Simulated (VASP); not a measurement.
Output of a VASP run:

File OUTCAR:
```
 ion  position               nearest neighbor table
   1  0.000  0.000  0.000-   2 2.73   2 2.73   2 2.73   2 2.73   2 2.73   2 2.73
   2  0.500  0.500  0.500-   1 2.73   1 2.73   1 2.73   1 2.73   1 2.73   1 2.73
  LATTYP: Found a face centered cubic cell.
 ALAT       =     5.4600000000
 Subroutine PRICEL returns:
 Original cell was already a primitive cell.
 Subroutine GETGRP returns: Found 48 space group operations
The static configuration has the point symmetry O_h .
The dynamic configuration has the point symmetry O_h .
 Subroutine INISYM returns: Found 48 space group operations
 Subroutine IBZKPT returns following result:
 Found     29 irreducible k-points:

 Following reciprocal coordinates:
            Coordinates               Weight
  0.000000  0.000000  0.000000      1.000000
  0.125000  0.000000  0.000000      8.000000
  0.250000  0.000000  0.000000      8.000000
  0.375000  0.000000  0.000000      8.000000
  0.500000  0.000000  0.000000      4.000000
  0.125000  0.125000  0.000000      6.000000
  0.250000  0.125000  0.000000     24.000000
  0.375000  0.125000  0.000000     24.000000
  0.500000  0.125000  0.000000     24.000000
 -0.375000  0.125000  0.000000     24.000000
 -0.250000  0.125000  0.000000     24.000000
 -0.125000  0.125000  0.000000     12.000000
  0.250000  0.250000  0.000000      6.000000
  0.375000  0.250000  0.000000     24.000000
  0.500000  0.250000  0.000000     24.000000
 -0.375000  0.250000  0.000000     24.000000
 -0.250000  0.250000  0.000000     12.000000
  0.375000  0.375000  0.000000      6.000000
  0.500000  0.375000  0.000000     24.000000
 -0.375000  0.375000  0.000000     12.000000
  0.500000  0.500000  0.000000      3.000000
  0.375000  0.250000  0.125000     24.000000
  0.500000  0.250000  0.125000     48.000000
 -0.375000  0.250000  0.125000     24.000000
  0.500000  0.375000  0.125000     24.000000
 -0.375000  0.375000  0.125000     48.000000
 -0.250000  0.375000  0.125000     24.000000
 -0.375000  0.500000  0.125000     12.000000
 -0.250000  0.500000  0.250000      6.000000
   k-points           NKPTS =     29   k-points in BZ     NKDIM =     29   number of bands    NBANDS=      8
   number of dos      NEDOS =    301   number of ions     NIONS =      2
   total plane-waves  NPLWV =  27000
   dimension x,y,z NGX =    30 NGY =   30 NGZ =   30
   dimension x,y,z NGXF=    60 NGYF=   60 NGZF=   60
   ions per type =               1   1
   PREC   = accura    normal or accurate (medium, high low for compatibility)
   ISTART =      0    job   : 0-new  1-cont  2-samecut
   ICHARG =      2    charge: 1-file 2-atom 10-const
   ISPIN  =      1    spin polarized calculation?
   LNONCOLLINEAR =      F non collinear calculations
   LSORBIT =      F    spin-orbit coupling
   INIWAV =      1    electr: 0-lowe 1-rand  2-diag
   ENCUT  =  520.0 eV  38.22 Ry    6.18 a.u.   7.18  7.18  7.18*2*pi/ulx,y,z
   NELM   =    100;   NELMIN=  2; NELMDL= -5     # of ELM steps
   EDIFF  = 0.1E-05   stopping-criterion for ELM
   LREAL  =      F    real-space projection
   NLSPLINE    = F    spline interpolate recip. space projectors
   LMAXMIX     =    4 max onsite mixed and CHGCAR
   VOSKOWN=      0    Vosko Wilk Nusair interpolation
   EDIFFG = -.1E-01   stopping-criterion for IOM
   NSW    =     60    number of steps for IOM
   NBLOCK =      1;   KBLOCK =     60    inner block; outer block
   IBRION =      2    ionic relax: 0-MD 1-quasi-New 2-CG
   NFREE  =      1    steps in history (QN), initial steepest desc. (CG)
   ISIF   =      3    stress and relaxation
   ISYM   =      2    0-nonsym 1-usesym 2-fastsym
   TEIN   =    0.0    initial temperature
   TEBEG  =    0.0;   TEEND  =   0.0 temperature during run
   SMASS  =  -3.00    Nose mass-parameter (am)
   PSTRESS=    0.0 pullay stress
   NELECT =       8.0000    total number of electrons
   EFERMI =   0.00;   METHOD = LEGACY
   ISMEAR =     0;   SIGMA  =   0.05  broadening in eV -4-tet -1-fermi 0-gaus
   IALGO  =     38    algorithm
...
```

### OSZICAR
```
       N       E                     dE             d eps       ncg     rms          rms(c)
DAV:   1     0.216733938124E+02    0.21673E+02   -0.34646E+03   480   0.787E+02
DAV:   2    -0.697442908931E+01   -0.28648E+02   -0.26935E+02   608   0.993E+01
DAV:   3    -0.778437384894E+01   -0.80994E+00   -0.80994E+00   560   0.230E+01
DAV:   4    -0.778713488116E+01   -0.27610E-02   -0.27610E-02   704   0.155E+00
DAV:   5    -0.778713843683E+01   -0.35557E-05   -0.35557E-05   600   0.413E-02    0.298E+00
DAV:   6    -0.752896610215E+01    0.25817E+00   -0.54241E-01   512   0.346E+00    0.190E+00
DAV:   7    -0.748603191405E+01    0.42934E-01   -0.23025E-01   592   0.241E+00    0.939E-01
DAV:   8    -0.748562774794E+01    0.40417E-03   -0.90890E-03   520   0.700E-01    0.203E-01
DAV:   9    -0.748559677781E+01    0.30970E-04   -0.11763E-04   680   0.835E-02    0.121E-01
DAV:  10    -0.748561743133E+01   -0.20654E-04   -0.15581E-04   568   0.712E-02    0.271E-02
DAV:  11    -0.748561216125E+01    0.52701E-05   -0.22383E-05   528   0.234E-02    0.990E-03
DAV:  12    -0.748561226543E+01   -0.10417E-06   -0.19316E-06   416   0.832E-03
   1 F= -.74856123E+01 E0= -.74856123E+01  d E =-.748561E+01
       N       E                     dE             d eps       ncg     rms          rms(c)
DAV:   1    -0.751142776472E+01   -0.25816E-01   -0.44023E-01   520   0.395E+00    0.768E-01
DAV:   2    -0.749304491398E+01    0.18383E-01   -0.44609E-02   480   0.112E+00    0.264E-01
DAV:   3    -0.749030983606E+01    0.27351E-02   -0.14706E-02   512   0.622E-01    0.141E-01
DAV:   4    -0.749026195002E+01    0.47886E-04   -0.13920E-04   488   0.946E-02    0.835E-02
DAV:   5    -0.749024235901E+01    0.19591E-04   -0.38967E-05   512   0.501E-02    0.162E-02
DAV:   6    -0.749024259414E+01   -0.23513E-06   -0.27575E-07   344   0.507E-03
   2 F= -.74902426E+01 E0= -.74902426E+01  d E =-.463033E-02
       N       E                     dE             d eps       ncg     rms          rms(c)
DAV:   1    -0.749093167694E+01   -0.68932E-03   -0.11112E-02   528   0.635E-01    0.124E-01
DAV:   2    -0.749046818132E+01    0.46350E-03   -0.11142E-03   480   0.175E-01    0.417E-02
DAV:   3    -0.749040051543E+01    0.67666E-04   -0.37004E-04   528   0.990E-02    0.245E-02
DAV:   4    -0.749040004717E+01    0.46826E-06   -0.36920E-06   472   0.153E-02
   3 F= -.74904000E+01 E0= -.74904000E+01  d E =-.478778E-02
```

File OUTCAR:
```
------------------------ aborting loop because EDIFF is reached ----------------------------------------
  FORCE on cell =-STRESS in cart. coord.  units (eV):
  Direction    XX          YY          ZZ          XY          YZ          ZX
  --------------------------------------------------------------------------------------
  Total       -0.0011351     -0.0011351     -0.0011351      0.0000000      0.0000000     -0.0000000
  in kB       -0.0436220     -0.0436220     -0.0436220      0.0000000      0.0000000     -0.0000000
  external PRESSURE =      -0.0436220 kB  Pullay stress =       0.0000000 kB
  volume of cell :       41.69
      direct lattice vectors                 reciprocal lattice vectors
     0.000000000  2.752104135  2.752104135    -0.181679172  0.181679172  0.181679172
     2.752104135  0.000000000  2.752104135     0.181679172 -0.181679172  0.181679172
     2.752104135  2.752104135 -0.000000000     0.181679172  0.181679172 -0.181679172
 POSITION                                       TOTAL-FORCE (eV/Angst)
 -----------------------------------------------------------------------------------
      0.00000      0.00000      0.00000        -0.000000      0.000000     -0.000000
      2.75210      2.75210      2.75210         0.000000     -0.000000      0.000000
 -----------------------------------------------------------------------------------
    total drift:                               -0.000000     -0.000000      0.000000
  FREE ENERGIE OF THE ION-ELECTRON SYSTEM (eV)
  ---------------------------------------------------
  free  energy   TOTEN  =        -7.4904000472 eV

  energy  without entropy=       -7.4904000472  energy(sigma->0) =       -7.49040005

 reached required accuracy - stopping structural energy minimisation
```
(Selected blocks of OUTCAR.)

POSCAR:
```
MgSe
1
    0.0000000000     2.7300000000     2.7300000000
    2.7300000000     0.0000000000     2.7300000000
    2.7300000000     2.7300000000     0.0000000000
Mg Se
1 1
Direct
  0.0000000000   0.0000000000   0.0000000000
  0.5000000000   0.5000000000   0.5000000000
```

Task: Write an INCAR and KPOINTS that could have produced this output.

Result: Several could match; the one computed here: the input of the run itself, PBE GGA, plane waves, VASP's PBE PAW potentials (set 64).

File KPOINTS:
```
Automatic mesh
0
Gamma
8 8 8
0 0 0
```

### INCAR
```
IBRION = 2   ! conjugate gradients
EDIFFG = -0.01   ! ionic stop
NELM = 100   ! most electronic steps
LCHARG = .FALSE.
SIGMA = 0.05
LWAVE = .FALSE.
ALGO = Normal   ! blocked Davidson
EDIFF = 1E-6   ! SCF stop (eV)
NSW = 60   ! most ionic steps
ISIF = 3
ISMEAR = 0   ! Gaussian
ENCUT = 520
PREC = Accurate
LMAXMIX = 4   ! l cut-off of mixed one-centre charges
SYSTEM = MgSe
LREAL = .FALSE.   ! projection in real space or not
LASPH = .TRUE.   ! aspherical one-centre terms
GGA = PE   ! PBE
```

POTCAR, in this order: Mg Se (PBE.64 set). Program: vasp_std.

Energy and stress use the plane-wave basis of the starting cell.

The compound is MgSe in the rock salt structure. This run relaxes it. Symmetry was kept, so distortions that lower it aren't found.
